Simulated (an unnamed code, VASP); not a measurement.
# GeH (H-GeGe-H chair monolayer) in two plane-wave programs, part 2 of 2

One calculation is typed for both programs; each brings its own data sets. How far apart do they land? Of the first pair: The structure shown is the start of the unnamed-code relaxation below; VASP solves that cell, so the two are compared at the walk's first step.

VASP 6.6.1 and the unnamed code.

So far: The starting structure; the unnamed code: relaxation, PBE with D3(BJ); VASP: single point, PBE with D3(BJ), start cell, pair 1.

### Step 3. VASP: single point, PBE with D3(BJ), start cell, pair 1 (continued)

Level of this step: PBE with D3(BJ); plane waves and PAW (H, Ge_d) (VASP).

Numbers of over 12 decimals in the logs are rounded to 6 here.

Parts of OUTCAR (step 3):

```text
ion  position               nearest neighbor table
   1  0.667  0.333  0.451-   3 1.51
   2  0.333  0.667  0.549-   4 1.51
   3  0.667  0.333  0.490-   1 1.51   4 2.42   4 2.42   4 2.42
   4  0.333  0.667  0.510-   2 1.51   3 2.42   3 2.42   3 2.42

  LATTYP: Found a hexagonal cell.
 ALAT       =     3.9600000000
 C/A-ratio  =     9.7525252525

 Subroutine GETGRP returns: Found 12 space group operations
 (whereof 12 operations were pure point group operations)

The static configuration has the point symmetry D_3d.

 Found     19 irreducible k-points:

   k-points           NKPTS =     19   k-points in BZ     NKDIM =     19   number of bands    NBANDS=     21

   dimension x,y,z NGX =    28 NGY =   28 NGZ =  256
   dimension x,y,z NGXF=    56 NGYF=   56 NGZF=  512

   ENCUT  =  410.0 eV  30.13 Ry    5.49 a.u.   6.54  6.54 63.76*2*pi/ulx,y,z

   NELECT =      30.0000    total number of electrons

 k-points in reciprocal lattice and weights: Automatic mesh
   0.00000000  0.00000000  0.00000000       0.007
   0.08333333 -0.00000000  0.00000000       0.042
   0.16666667 -0.00000000  0.00000000       0.042
   0.25000000 -0.00000000  0.00000000       0.042
   0.33333333  0.00000000  0.00000000       0.042
   0.41666667 -0.00000000  0.00000000       0.042
   0.50000000 -0.00000000  0.00000000       0.021
   0.08333333  0.08333333  0.00000000       0.042
   0.16666667  0.08333333  0.00000000       0.083
[...]
0.33333333  0.25000000  0.00000000       0.083
   0.33333333  0.33333333  0.00000000       0.014

 dipolmoment           0.000000      0.000000      0.000000 electrons x Angstroem

 average (electrostatic) potential at core
       1 -40.6053       2 -40.6053       3 -82.4020       4 -82.4020

 E-fermi :  -2.9789

 k-point     1 :       0.0000    0.0000    0.0000
  band No.  band energies     occupation
    ...
     11     -15.2794      2.00000
     12     -10.4606      2.00000
     13      -6.6696      2.00000
     14      -3.7219      2.00000
     15      -3.7219      2.00000
     16      -2.2753      0.00000
     17      -0.2212      0.00000
     18       0.3753      0.00000
     19       0.4103      0.00000
     20       0.4103      0.00000
    ...

 k-point     2 :       0.0833   -0.0000    0.0000
  band No.  band energies     occupation
    ...
     11     -15.2040      2.00000
     12     -10.4551      2.00000
     13      -6.6710      2.00000
     14      -4.5888      2.00000
     15      -3.8940      2.00000
     16      -1.5213      0.00000
     17      -0.1441      0.00000
     18       0.1160      0.00000
     19       0.6554      0.00000
     20       0.6924      0.00000
    ...

 k-point     3 :       0.1667   -0.0000    0.0000
  band No.  band energies     occupation
    ...
     11     -14.9803      2.00000
     12     -10.4651      2.00000
     13      -6.6870      2.00000
     14      -5.8039      2.00000
     15      -4.2849      2.00000
     16      -1.1518      0.00000
     17       0.0466      0.00000
     18       0.3567      0.00000
     19       1.1175      0.00000
     20       1.2226      0.00000
    ...

 Edisp (eV)   -0.35165

  Total       0.71878     0.71878     1.41588     0.00000     0.00000    -0.00000
  in kB       2.19569     2.19569     4.32519     0.00000     0.00000    -0.00000
  external pressure =        2.91 kB  Pullay stress =        0.00 kB

  energy-cutoff  :      410.00
  volume of cell :      524.49
      direct lattice vectors                 reciprocal lattice vectors
     3.960000000  0.000000000  0.000000000     0.252525253  0.145795505  0.000000000
    -1.980000000  3.429461000  0.000000000     0.000000000  0.291591011  0.000000000
     0.000000000  0.000000000 38.620000000     0.000000000  0.000000000  0.025893320

 POSITION                                       TOTAL-FORCE (eV/Angst)
 -----------------------------------------------------------------------------------
      1.98000      1.14315     17.40000        -0.000000     -0.000000     -0.571664
     -0.00000      2.28631     21.22000         0.000000      0.000000      0.571664
      1.98000      1.14315     18.91000        -0.000000     -0.000000      0.710369
     -0.00000      2.28631     19.71000        -0.000000      0.000000     -0.710369
 -----------------------------------------------------------------------------------
    total drift:                                0.000000      0.000000      0.000000

  FREE ENERGIE OF THE ION-ELECTRON SYSTEM (eV)
  ---------------------------------------------------
  free  energy   TOTEN  =       -15.6968872596 eV

  energy  without entropy=      -15.6968872429  energy(sigma->0) =      -15.69688725

 vacuum level on the upper side and lower side of the slab         0.837         0.837

 total charge
# of ion       s       p       d       tot
------------------------------------------
    1        0.553   0.014   0.000   0.567
    2        0.553   0.014   0.000   0.567
    3        1.101   1.384  10.041  12.526
    4        1.101   1.384  10.041  12.526
--------------------------------------------------
tot          3.307   2.796  20.082  26.185

[... 3 further parts left out ...]
```

### Step 4. Differences

Known differences besides the potentials themselves: the unnamed code cuts the interaction across the vacuum, VASP repeats the sheet with a dipole correction (LDIPOL); the cutoff is 420 eV in the unnamed code and 410 eV in VASP. Total energies have different zeros and are not compared.

Forces (eV/Å; atoms numbered as in POSCAR):

| atom | unnamed code x, y, z | VASP x, y, z |
| --- | --- | --- |
| H1 | 0.000, 0.000, -0.600 | 0.000, 0.000, -0.572 |
| H2 | 0.000, 0.000, 0.600 | 0.000, 0.000, 0.572 |
| Ge3 | 0.000, 0.000, 0.732 | 0.000, 0.000, 0.710 |
| Ge4 | 0.000, 0.000, -0.732 | 0.000, 0.000, -0.710 |

The forces differ by 14 meV/Å r.m.s., which is 3.9 % of the r.m.s. force of 0.372 eV/Å (both taken over all components). Where the cell holds vacuum, a pressure given here is an average over it and none of the material.

### Step 5. The unnamed code: relaxation, PBE with D3(BJ)

This run makes the geometry at which the two programs are then compared.

The structure compared here is the end of the unnamed-code relaxation.

This is the run of step 2 again, met here at its other cell.

### Step 6. VASP: single point, PBE with D3(BJ), relaxed cell, pair 2

The same cell, functional, mesh and smearing now go to VASP, with its own data sets.

The input, INCAR:

```
SYSTEM = GeH
PREC = Accurate
ENCUT = 410
EDIFF = 1E-06
NELM = 120
ISMEAR = -1
SIGMA = 0.05
LREAL = .FALSE.
ALGO = Normal
GGA = PE
IVDW = 12
NBANDS = 21
LORBIT = 11
LWAVE = .FALSE.
LCHARG = .FALSE.
ISIF = 2
LDIPOL = .TRUE.
IDIPOL = 3
DIPOL = 0.5 0.5 0.5
LVHAR = .TRUE.
LASPH = .TRUE.
GGA_COMPAT = .FALSE.
EFERMI = MIDGAP
NELMDL = -8
```

The input, POSCAR:

```
GeH
1.0
    4.0423259652      0.0000000000      0.0000000000
   -2.0211629826      3.5007569762      0.0000000000
    0.0000000000      0.0000000000     38.6199999984
H Ge
2 2
Direct
    0.6666666667      0.3333333333      0.4502492478
    0.3333333333      0.6666666667      0.5497507522
    0.6666666667      0.3333333333      0.4903921012
    0.3333333333      0.6666666667      0.5096078988
```

The input, KPOINTS:

```
Automatic mesh
0
Gamma
12 12 1
0 0 0
```

PAW data sets: H and Ge_d (PBE family, release 64).

Run with:

```sh
$ mpirun -np 1 vasp_std
```

Output:

```text
[... set-up lines as in an earlier step ...]
 entering main loop
       N       E                     dE             d eps       ncg     rms          rms(c)
DAV:   1     0.152161786558E+03    0.15216E+03   -0.12976E+04   974   0.107E+03
DAV:   2    -0.251820428348E+00   -0.15241E+03   -0.14816E+03  1192   0.235E+02
DAV:   3    -0.153045713714E+02   -0.15053E+02   -0.15008E+02  1040   0.964E+01
DAV:   4    -0.159704950905E+02   -0.66592E+00   -0.66547E+00  1051   0.254E+01
[...]
DAV:  24    -0.154048737526E+02   -0.14457E-05   -0.19305E-08   824   0.141E-03    0.142E-04
DAV:  25    -0.154048765134E+02   -0.27608E-05   -0.47672E-08   770   0.183E-03    0.122E-04
DAV:  26    -0.154048767797E+02   -0.26630E-06   -0.34434E-09   677   0.891E-04
   1 F= -.15741301E+02 E0= -.15741301E+02  d E =-.358820E-06
```

Hardware: 1 MPI rank of Intel Xeon 6975P-C (Granite Rapids), shared host.

OUTCAR, selected parts (step 6):

```text
 Edisp (eV)   -0.33642

  Total      -0.20600    -0.20600    -0.28120     0.00000     0.00000     0.00000
  in kB      -0.60390    -0.60390    -0.82435     0.00000     0.00000     0.00000
  external pressure =       -0.68 kB  Pullay stress =        0.00 kB

 POSITION                                       TOTAL-FORCE (eV/Angst)
 -----------------------------------------------------------------------------------
      2.02116      1.16692     17.38863        -0.000000      0.000000      0.022960
     -0.00000      2.33384     21.23137         0.000000     -0.000000     -0.022960
      2.02116      1.16692     18.93894         0.000000      0.000000     -0.024252
     -0.00000      2.33384     19.68106        -0.000000     -0.000000      0.024252
 -----------------------------------------------------------------------------------
    total drift:                               -0.000000      0.000000     -0.000000

  FREE ENERGIE OF THE ION-ELECTRON SYSTEM (eV)
  ---------------------------------------------------
  free  energy   TOTEN  =       -15.7413012409 eV

  energy  without entropy=      -15.7413008821  energy(sigma->0) =      -15.74130106

[... 1 part as in an earlier step ...]

[... 2 further parts left out ...]
[key lines of the parts left out:]
E-fermi :  -3.4940
```

### Step 7. Side by side

Both answers:

| quantity | unnamed code | VASP | difference |
| --- | --- | --- | --- |
| gap on the k mesh (eV) | 1.112 | 1.118 | -0.006 |

The largest component of a force difference here is 22 meV/Å. A gap on the mesh is an upper bound, since the band edges may lie between its points. Where the cell holds vacuum, a pressure given here is an average over it and none of the material.

### Step 8. What came out

- r.m.s. force difference (single point, PBE with D3(BJ), start cell, pair 1): 3.9 % of the r.m.s. force
- r.m.s. force difference (single point, PBE with D3(BJ), relaxed cell, pair 2): 12 meV/Å

The r.m.s. force difference is 3.9 % of the r.m.s. force (single point, PBE with D3(BJ), start cell, pair 1), beyond the 3 % picked in this series as the mark of a large difference. What causes the difference of the single point, PBE with D3(BJ), start cell, pair 1 pair stays open here. What causes the difference of the single point, PBE with D3(BJ), relaxed cell, pair 2 pair stays open here. Such differences can come from data sets, numerical settings and the points named under the comparisons, not from the functional's error against experiment.

[Lines on the potential files, build, host, timing and source positions are cut from VASP's logs without a mark.]

[Logs are printed without paths, hosts, clocks, repeated set-up lines and the standing remarks that a program may print on its own settings, such as how far it seeks lower states.]

[Hosts, paths, dates, database ids (printed as entryN), source tags and the programs' standing remarks are cut or masked in the printed files.]

[VASP runs that did not converge can be left out without a line of their own.]
